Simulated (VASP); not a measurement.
# TlRu with r2SCAN: from relaxation to properties, part 2 of 4

What structure does TlRu take at this level, and what are its properties? The cell is generated by rule, not measured, and may not be a known phase. Left out of this account: 1 further run (relaxation: it shows nothing beyond the runs told).

VASP 6.6.1, plane waves and PAW; the level of theory is named at each step.

Still holding for the runs below: This run has no spin polarisation. Its electron count is odd, so without a moment it is a metal by construction. The k-mesh is coarse for a metal.

So far. Step 2 (Relaxing cell and atoms (r2SCAN)): It ends with forces that vanish by symmetry and a pressure of 0.02 GPa. The relaxed cell has a = 2.919, c = 5.414 Å (conventional setting).

## (3) Second relaxation

Level of this step: r2SCAN; plane waves and PAW (Tl_d, Ru_pv); invented cell (VASP).

A relaxation keeps the plane waves of the cell it began with, so it is repeated from the new cell, on a basis made for it. The mesh changes with the cell too.

The input, INCAR:

```
SYSTEM = TlRu
PREC = Accurate
ENCUT = 400
EDIFF = 1E-06
NELM = 100
ISMEAR = -1
SIGMA = 0.05
LREAL = .FALSE.
ALGO = Normal
METAGGA = R2SCAN
LASPH = .TRUE.
LORBIT = 11
LWAVE = .FALSE.
LCHARG = .FALSE.
IBRION = 2
NSW = 60
ISIF = 3
EDIFFG = -0.01
```

The input, POSCAR:

```
TlRu
1.0
    2.9191973038      0.0000000009      0.0000000000
   -1.4595986552      2.5280990239      0.0000000000
    0.0000000000      0.0000000000      5.4142219399
Tl Ru
1 1
Direct
    0.0000000000      0.0000000000      0.0000000000
    0.0000000000      0.0000000000      0.5000000000
```

The input, KPOINTS:

```
Automatic mesh
0
Gamma
9 9 4
0 0 0
```

The projector-augmented-wave data sets are Tl_d and Ru_pv (PBE family, release 64).

The run is started by

```sh
mpirun -np 1 vasp_std
```

The log of the run:

```text
[banner, memory and clock lines left out]
running    1 mpi-ranks, on    1 nodes
 distrk:  each k-point on    1 cores,    1 groups
 distr:  one band on    1 cores,    1 groups

 POSCAR found type information on POSCAR TlRu
 POSCAR found :  2 types and       2 ions
 [... a notice as in an earlier step ...]

 LDA part: xc-table for (None), standard interpolation
 POSCAR, INCAR and KPOINTS ok, starting setup
 FFT: planning ... GRIDC
 FFT: planning ... GRID_SOFT
 FFT: planning ... GRID
 WAVECAR not read
 entering main loop
       N       E                     dE             d eps       ncg     rms          rms(c)
DAV:   1     0.100030381838E+03    0.10003E+03   -0.14442E+04  1272   0.131E+03
DAV:   2    -0.817468744372E+02   -0.18178E+03   -0.17962E+03  1346   0.373E+02
DAV:   3    -0.851242087325E+02   -0.33773E+01   -0.33288E+01  1320   0.510E+01
DAV:   4    -0.851566731360E+02   -0.32464E-01   -0.32441E-01  1470   0.480E+00
DAV:   5    -0.851572581472E+02   -0.58501E-03   -0.58498E-03  1353   0.606E-01    0.109E+01
DAV:   6    -0.764118095524E+02    0.87454E+01   -0.93019E+00  1232   0.291E+01    0.544E+00
DAV:   7    -0.762401552063E+02    0.17165E+00   -0.25169E+00  1250   0.764E+00    0.505E+00
DAV:   8    -0.762183573318E+02    0.21798E-01   -0.14876E-01  1245   0.260E+00    0.231E+00
DAV:   9    -0.762181736696E+02    0.18366E-03   -0.31651E-02  1241   0.151E+00    0.219E-01
DAV:  10    -0.762185186779E+02   -0.34501E-03   -0.84749E-04  1512   0.249E-01    0.108E-01
DAV:  11    -0.762186709606E+02   -0.15228E-03   -0.36781E-04  1305   0.172E-01    0.237E-02
DAV:  12    -0.762186877580E+02   -0.16797E-04   -0.22176E-05  1477   0.347E-02    0.104E-02
DAV:  13    -0.762186906237E+02   -0.28657E-05   -0.34521E-06  1026   0.149E-02    0.247E-03
DAV:  14    -0.762186893815E+02    0.12422E-05   -0.21947E-07   635   0.416E-03    0.102E-03
DAV:  15    -0.762186891273E+02    0.25420E-06   -0.49224E-08   636   0.192E-03
   1 F= -.76218689E+02 E0= -.76201070E+02  d E =-.762187E+02
 curvature:   0.00 expect dE= 0.000E+00 dE for cont linesearch  0.000E+00
 trial: gam= 0.00000 g(F)=  0.938E-63 g(S)=  0.530E-02 ort = 0.000E+00 (trialstep = 0.100E+01)
 search vector abs. value=  0.530E-02
 bond charge predicted
       N       E                     dE             d eps       ncg     rms          rms(c)
DAV:   1    -0.762886579563E+02   -0.69969E-01   -0.19145E+00  1229   0.126E+01    0.152E+00
DAV:   2    -0.762376918755E+02    0.50966E-01   -0.32058E-01  1239   0.372E+00    0.872E-01
DAV:   3    -0.762230079479E+02    0.14684E-01   -0.90219E-02  1270   0.164E+00    0.455E-01
DAV:   4    -0.762195973579E+02    0.34106E-02   -0.14037E-02  1452   0.894E-01    0.184E-01
DAV:   5    -0.762196718770E+02   -0.74519E-04   -0.62740E-04  1332   0.189E-01    0.824E-02
DAV:   6    -0.762196762899E+02   -0.44129E-05   -0.12379E-04  1359   0.897E-02    0.156E-02
DAV:   7    -0.762196821845E+02   -0.58946E-05   -0.14192E-05  1461   0.274E-02    0.657E-03
DAV:   8    -0.762196842494E+02   -0.20648E-05   -0.83641E-07   656   0.772E-03    0.212E-03
DAV:   9    -0.762196846843E+02   -0.43494E-06   -0.19253E-07   631   0.362E-03
   2 F= -.76219685E+02 E0= -.76202502E+02  d E =-.995557E-03
[...]
3 F= -.76220273E+02 E0= -.76202951E+02  d E =-.158354E-02
[...]
4 F= -.76220334E+02 E0= -.76203171E+02  d E =-.613558E-04
 trial-energy change:   -0.000061  1 .order   -0.000067   -0.000473    0.000339
 step:   0.5281(harm=  0.5373)  dis= 0.00000  next Energy=   -76.220407 (dE=-0.134E-03)
 bond charge predicted
       N       E                     dE             d eps       ncg     rms          rms(c)
DAV:   1    -0.762227971516E+02   -0.24624E-02   -0.44161E-02  1236   0.214E+00    0.342E-01
DAV:   2    -0.762212665887E+02    0.15306E-02   -0.22975E-02  1244   0.984E-01    0.198E-01
DAV:   3    -0.762204316436E+02    0.83495E-03   -0.54290E-03  1253   0.404E-01    0.598E-02
DAV:   4    -0.762204123416E+02    0.19302E-04   -0.16467E-04  1251   0.108E-01    0.381E-02
DAV:   5    -0.762204041145E+02    0.82271E-05   -0.21041E-05  1374   0.338E-02    0.128E-02
DAV:   6    -0.762204020385E+02    0.20760E-05   -0.25392E-06  1046   0.125E-02    0.218E-03
DAV:   7    -0.762204026456E+02   -0.60712E-06   -0.14964E-07   618   0.340E-03
   5 F= -.76220403E+02 E0= -.76203175E+02  d E =-.129981E-03
 curvature:  -0.29 expect dE=-0.393E-07 dE for cont linesearch -0.177E-08
 trial: gam= 0.00798 g(F)=  0.356E-64 g(S)=  0.134E-06 ort =-0.184E-05 (trialstep = 0.844E+00)
 search vector abs. value=  0.141E-06
 reached required accuracy - stopping structural energy minimisation
```

The job ended after 2.6 min (1 MPI rank of AMD EPYC 9R14 (Zen 4), shared host; peak memory 0.13 GiB).

From OUTCAR (step 3):

```text
  LATTYP: Found a hexagonal cell.
 ALAT       =     2.9191973038
 C/A-ratio  =     1.8546954441

The static configuration has the point symmetry D_6h.

 Found     36 irreducible k-points:

   k-points           NKPTS =     36   k-points in BZ     NKDIM =     36   number of bands    NBANDS=     17

   dimension x,y,z NGX =    20 NGY =   20 NGZ =   36
   dimension x,y,z NGXF=    40 NGYF=   40 NGZF=   72

   ENCUT  =  400.0 eV  29.40 Ry    5.42 a.u.   4.76  4.76  8.83*2*pi/ulx,y,z

   NELECT =      27.0000    total number of electrons

 E-fermi :   8.6803

 k-point     1 :       0.0000    0.0000    0.0000
  band No.  band energies     occupation
    ...
      9      -2.2839      2.00000
     10       4.6065      2.00000
     11       6.2334      2.00000
     12       7.5883      2.00000
     13       7.5883      2.00000
     14       9.1976      0.00006
     15       9.1976      0.00006
     16      10.1907      0.00000
     17      18.2952      0.00000

 k-point     2 :       0.1111   -0.0000    0.0000
  band No.  band energies     occupation
    ...
      9      -2.0404      2.00000
     10       4.9657      2.00000
     11       6.4335      2.00000
     12       7.3973      2.00000
     13       7.8554      2.00000
     14       9.1330      0.00023
     15       9.2051      0.00006
     16      10.2604      0.00000
     17      18.2957      0.00000

  Total        0.0005278      0.0005278      0.0022380     -0.0000000      0.0000000      0.0000000
  in kB        0.0211128      0.0211128      0.0895221     -0.0000000      0.0000000      0.0000000
  external PRESSURE =       0.0439159 kB  Pullay stress =       0.0000000 kB

  energy-cutoff  :      400.00
  volume of cell :       40.05
      direct lattice vectors                 reciprocal lattice vectors
     2.912480090  0.000000001 -0.000000000     0.343349987  0.198233208 -0.000000000
    -1.456240048  2.522281746 -0.000000000    -0.000000000  0.396466414 -0.000000000
    -0.000000000  0.000000000  5.452227511     0.000000000  0.000000000  0.183411275

 POSITION                                       TOTAL-FORCE (eV/Angst)
 -----------------------------------------------------------------------------------
      0.00000      0.00000      0.00000        -0.000000     -0.000000      0.000000
     -0.00000      0.00000      2.72611         0.000000      0.000000      0.000000
 -----------------------------------------------------------------------------------
    total drift:                               -0.000000      0.000000      0.000000

  FREE ENERGIE OF THE ION-ELECTRON SYSTEM (eV)
  ---------------------------------------------------
  free  energy   TOTEN  =       -76.2204026456 eV

  energy  without entropy=      -76.1859469236  energy(sigma->0) =      -76.20317478

 total charge
# of ion       s       p       d       tot
------------------------------------------
    1        1.146   0.633   9.660  11.439
    2        0.316   6.140   5.924  12.380
--------------------------------------------------
tot          1.462   6.774  15.583  23.819

[... 2 parts as in an earlier step ...]

[... 7 further parts left out ...]
```

Relaxation path:

| step | energy less that of the first step (eV) | largest force (eV/Å) | pressure (GPa) | volume (Å³) |
| --- | --- | --- | --- | --- |
| 1 | 0.0000 | 0.0000 | 0.45 | 39.96 |
| 2 | -0.0010 | 0.0000 | -0.70 | 40.28 |
| 3 | -0.0016 | 0.0000 | -0.30 | 40.15 |
| 4 | -0.0016 | 0.0000 | 0.21 | 39.98 |
| 5 | -0.0017 | 0.0000 | 0.00 | 40.05 |

| conventional cell, symmetrised | before | after | change |
| --- | --- | --- | --- |
| a (Å) | 2.919 | 2.912 | -0.2 % |
| b (Å) | 2.919 | 2.912 | -0.2 % |
| c (Å) | 5.414 | 5.452 | +0.7 % |
| volume (Å³/atom) | 19.98 | 20.03 | +0.2 % |

The relaxed structure:

```xyz
2
Lattice="2.9125 0.0000 0.0000 -1.4562 2.5223 0.0000 0.0000 0.0000 5.4522" Properties=species:S:1:pos:R:3 pbc="T T T"
Tl    0.0000    0.0000    0.0000
Ru    0.0000    0.0000    2.7261
```

This step gave:

```
irreducible k points            : 36
free energy (TOTEN)             : -76.2204 eV
energy at zero smearing         : -76.2032 eV
Fermi energy                    : 8.680 eV
pressure                        : 0.004392 GPa
SCF cycles over all ionic steps : 45
```

It ends with forces that vanish by symmetry and a pressure of 0.00 GPa.

## (4) Single point with fields (r2SCAN)

The relaxed cell gets a fresh self-consistent run, on a basis set for its own volume, to fix the density and to check the remaining stress.

Edit INCAR of step 3 so:

```diff
@@ -13,6 +13,5 @@
 LWAVE = .FALSE.
-LCHARG = .FALSE.
-IBRION = 2
-NSW = 60
-ISIF = 3
-EDIFFG = -0.01
+LCHARG = .TRUE.
+ISIF = 2
+LELF = .TRUE.
+LVHAR = .TRUE.
```

The input, POSCAR:

```
TlRu
1.0
    2.9124800895      0.0000000009      0.0000000000
   -1.4562400481      2.5222817457      0.0000000000
    0.0000000000      0.0000000000      5.4522275111
Tl Ru
1 1
Direct
    0.0000000000      0.0000000000      0.0000000000
    0.0000000000      0.0000000000      0.5000000000
```

KPOINTS is that of step 3.

The run is started by

```sh
mpirun -np 1 vasp_std
```

The log of the run:

```text
[... set-up lines as in an earlier step ...]
 entering main loop
       N       E                     dE             d eps       ncg     rms          rms(c)
DAV:   1     0.951460397955E+02    0.95146E+02   -0.14480E+04  1296   0.131E+03
DAV:   2    -0.823357671456E+02   -0.17748E+03   -0.17559E+03  1435   0.369E+02
DAV:   3    -0.851297040615E+02   -0.27939E+01   -0.26910E+01  1309   0.479E+01
DAV:   4    -0.851634362517E+02   -0.33732E-01   -0.33660E-01  1477   0.446E+00
DAV:   5    -0.851639940756E+02   -0.55782E-03   -0.55781E-03  1302   0.549E-01    0.109E+01
DAV:   6    -0.764176951775E+02    0.87463E+01   -0.94175E+00  1231   0.292E+01    0.540E+00
DAV:   7    -0.762410523426E+02    0.17664E+00   -0.25520E+00  1250   0.765E+00    0.504E+00
DAV:   8    -0.762203256327E+02    0.20727E-01   -0.14613E-01  1244   0.257E+00    0.232E+00
DAV:   9    -0.762201981058E+02    0.12753E-03   -0.31207E-02  1241   0.151E+00    0.220E-01
DAV:  10    -0.762205220974E+02   -0.32399E-03   -0.83417E-04  1486   0.244E-01    0.110E-01
DAV:  11    -0.762206804596E+02   -0.15836E-03   -0.39027E-04  1301   0.176E-01    0.239E-02
DAV:  12    -0.762206977619E+02   -0.17302E-04   -0.23780E-05  1458   0.356E-02    0.103E-02
DAV:  13    -0.762207000802E+02   -0.23183E-05   -0.32524E-06  1060   0.143E-02    0.256E-03
DAV:  14    -0.762206988540E+02    0.12262E-05   -0.24545E-07   643   0.436E-03    0.987E-04
DAV:  15    -0.762206986093E+02    0.24467E-06   -0.45808E-08   635   0.186E-03
   1 F= -.76220699E+02 E0= -.76203472E+02  d E =-.344523E-01
```

Elapsed: 49 s, on 1 MPI rank; peak memory 0.12 GiB.

From OUTCAR (step 4):

```text
  LATTYP: Found a hexagonal cell.
 ALAT       =     2.9124800895
 C/A-ratio  =     1.8720222434

The static configuration has the point symmetry D_6h.

 Found     36 irreducible k-points:

   ENCUT  =  400.0 eV  29.40 Ry    5.42 a.u.   4.75  4.75  8.89*2*pi/ulx,y,z

   NELECT =      27.0000    total number of electrons

 E-fermi :   8.6804

 k-point     1 :       0.0000    0.0000    0.0000
  band No.  band energies     occupation
    ...
      9      -2.2839      2.00000
     10       4.6067      2.00000
     11       6.2334      2.00000
     12       7.5884      2.00000
     13       7.5884      2.00000
     14       9.1977      0.00006
     15       9.1977      0.00006
     16      10.1908      0.00000
     17      18.2953      0.00000

 k-point     2 :       0.1111    0.0000    0.0000
  band No.  band energies     occupation
    ...
      9      -2.0404      2.00000
     10       4.9658      2.00000
     11       6.4335      2.00000
     12       7.3974      2.00000
     13       7.8555      2.00000
     14       9.1332      0.00023
     15       9.2052      0.00006
     16      10.2605      0.00000
     17      18.2958      0.00000

  Total       -0.0009183     -0.0009183      0.0096226      0.0000000     -0.0000000     -0.0000000
  in kB       -0.0367330     -0.0367330      0.3849206      0.0000000     -0.0000000     -0.0000000
  external PRESSURE =       0.1038182 kB  Pullay stress =       0.0000000 kB

  energy-cutoff  :      400.00
  volume of cell :       40.05
      direct lattice vectors                 reciprocal lattice vectors
     2.912480089  0.000000001  0.000000000     0.343349987  0.198233208  0.000000000
    -1.456240048  2.522281746  0.000000000    -0.000000000  0.396466414  0.000000000
     0.000000000  0.000000000  5.452227511     0.000000000  0.000000000  0.183411275

 POSITION                                       TOTAL-FORCE (eV/Angst)
 -----------------------------------------------------------------------------------
      0.00000      0.00000      0.00000         0.000000      0.000000      0.000000
      0.00000      0.00000      2.72611         0.000000      0.000000      0.000000
 -----------------------------------------------------------------------------------
    total drift:                               -0.000000      0.000000      0.000000

  FREE ENERGIE OF THE ION-ELECTRON SYSTEM (eV)
  ---------------------------------------------------
  free  energy   TOTEN  =       -76.2206986093 eV

  energy  without entropy=      -76.1862462620  energy(sigma->0) =      -76.20347244

[... 4 parts as in an earlier step ...]

[... 7 further parts left out ...]
```

This step gave:

| Item | Value |
| --- | --- |
| electronic steps | 15 |
| free energy (TOTEN) | -76.2207 eV |
| energy at zero smearing | -76.2035 eV |
| pressure | 0.01038 GPa |

Valence electrons inside each PAW sphere by angular momentum. Sphere charges, by row:

| atom | s (e) | p (e) | d (e) | tot (e) |
| --- | --- | --- | --- | --- |
| Tl1 | 1.146 | 0.633 | 9.66 | 11.44 |
| Ru2 | 0.316 | 6.14 | 5.924 | 12.38 |

Valence density in the ac plane at fractional y = 0.000, with atoms of Tl and Ru within 0.2 Å of it. It is the smooth field of the valence electrons, not physical close to the nuclei.

Ten even steps from '_' (0.1 e/Å³) to '@' (8.2 e/Å³):
```
%%##++--..____________..--++##
**++==::..____________..::==++
----::..________________..::--
::....____________________....
______________________________
______________________________
______________________________
______________________________
______________________________
::....____________________....
++==--..________________..--==
%%##++--..____________..--++##
@@@@##==..____________..==##@@
@@@@%%==::____________::==%%@@
@@@@##==..____________..==##@@
%%##++--..____________..--++##
++==--..________________..--==
::....____________________....
______________________________
______________________________
______________________________
______________________________
______________________________
::....____________________....
----::..________________..::--
**++==::..____________..::==++
%%##++--..____________..--++##
@@%%**--::____________::--**%%
```
Columns run along a (2.9 Å), rows up along c (5.5 Å). Atoms in or near the plane, at fractional coordinates: Tl at (0.00, 0.00), Ru at (0.00, 0.50).

Electrostatic potential energy in the ac plane at fractional y = 0.000, with atoms of Tl and Ru within 0.2 Å of it. With pseudopotentials it is smooth inside the atoms' cores, unlike the true potential.

Values in eV, 24 rows by 15 columns, each cell a mean:
```
-76 -76 -73 -58 -38 -17  -5  -3  -3  -5 -17 -38 -58 -73 -76
-72 -70 -61 -46 -28 -11  -3  -2  -2  -3 -11 -28 -46 -61 -70
-53 -50 -42 -29 -15  -4  -1   0   0  -1  -4 -15 -29 -42 -50
-28 -26 -20 -11  -4  -1   0   1   1   0  -1  -4 -11 -20 -26
 -9  -8  -5  -2  -1   1   2   2   2   2   1  -1  -2  -5  -8
 -3  -2  -2  -1   1   2   3   3   3   3   2   1  -1  -2  -2
 -5  -4  -2  -1   1   2   3   3   3   3   2   1  -1  -2  -4
-22 -20 -14  -7  -1   1   2   3   3   2   1  -1  -7 -14 -20
-41 -39 -32 -22 -10  -1   1   2   2   1  -1 -10 -22 -32 -39
-56 -54 -47 -36 -22  -7   0   2   2   0  -7 -22 -36 -47 -54
-65 -63 -57 -46 -31 -13  -1   1   1  -1 -13 -31 -46 -57 -63
-69 -67 -61 -50 -34 -16  -2   1   1  -2 -16 -34 -50 -61 -67
-66 -64 -58 -47 -31 -14  -1   1   1  -1 -14 -31 -47 -58 -64
-58 -55 -49 -38 -23  -7   0   1   1   0  -7 -23 -38 -49 -55
-43 -41 -34 -24 -12  -2   1   2   2   1  -2 -12 -24 -34 -41
-24 -22 -17  -9  -2   1   2   3   3   2   1  -2  -9 -17 -22
 -7  -6  -4  -1   0   2   3   3   3   3   2   0  -1  -4  -6
 -2  -2  -2   0   1   2   3   3   3   3   2   1   0  -2  -2
 -7  -6  -4  -2   0   1   2   2   2   2   1   0  -2  -4  -6
-25 -23 -17  -9  -3  -1   0   1   1   0  -1  -3  -9 -17 -23
-50 -47 -39 -26 -13  -4  -1   0   0  -1  -4 -13 -26 -39 -47
-70 -68 -59 -44 -26 -10  -3  -2  -2  -3 -10 -26 -44 -59 -68
-76 -76 -72 -57 -37 -17  -4  -3  -3  -4 -17 -37 -57 -72 -76
-76 -76 -76 -62 -41 -20  -6  -3  -3  -6 -20 -41 -62 -76 -76
```
Columns run along a (2.9 Å; values clipped at the 3rd and 97th percentile), rows up along c (5.5 Å). Atoms in or near the plane, at fractional coordinates: Tl at (0.00, 0.00), Ru at (0.00, 0.50).

ELF in the ac plane at fractional y = 0.000, with atoms of Tl and Ru within 0.2 Å of it. It is the smooth field of the valence electrons, not physical close to the nuclei.

Ten even steps from '_' (0.00) to '@' (0.50):
```
..__..==##%%**====**%%##==..__
__..::**%%%%++====++%%%%**::..
--==**%%%%##==----==##%%%%**==
##%%%%%%##++==----==++##%%%%%%
@@@@%%##**++==::::==++**##%%@@
######**++==--::::--==++**####
******++++==--------==++++****
++++++====------------====++++
**++++====--========--====++++
%%####++======++++======++####
%%@@@@##++====++++====++##@@@@
==++%%@@##++==****==++##@@%%++
__..++@@##++==****==++##@@++..
____==%%%%++++****++++%%%%==__
__..++@@##++==****==++##@@++..
==++%%@@##++==****==++##@@%%++
%%@@@@##++====++++====++##@@@@
%%####++======++++======++####
**++++====--========--====++++
++++++====------------====++++
******++++==--------==++++****
######**++==--::::--==++**####
@@@@%%##**++==::::==++**##%%@@
##%%%%%%##++==----==++##%%%%%%
--==**%%%%##==----==##%%%%**==
__..::**%%%%++====++%%%%**::..
..__..==##%%**====**%%##==..__
@@..__--##%%**====**%%##--__..
```
Columns run along a (2.9 Å), rows up along c (5.5 Å). Atoms in or near the plane, at fractional coordinates: Tl at (0.00, 0.00), Ru at (0.00, 0.50).

In this run the pressure is 0.01 GPa, small enough to go on.

(Part 2 of 4 ends here.)

[Lines on the potential files, build, host, timing and source positions are cut from VASP's logs without a mark.]

[Logs are printed without paths, hosts, clocks, repeated set-up lines and the standing remarks that a program may print on its own settings, such as how far it seeks lower states.]

[Hosts, paths, dates, database ids (printed as entryN), source tags and the programs' standing remarks are cut or masked in the printed files.]

[A measured line is paired with the nearest computed mode of its activity, which favours agreement.]

[In band tables of VASP the shares of atoms and orbitals are scaled to a sum of 1 inside the atoms' spheres.]
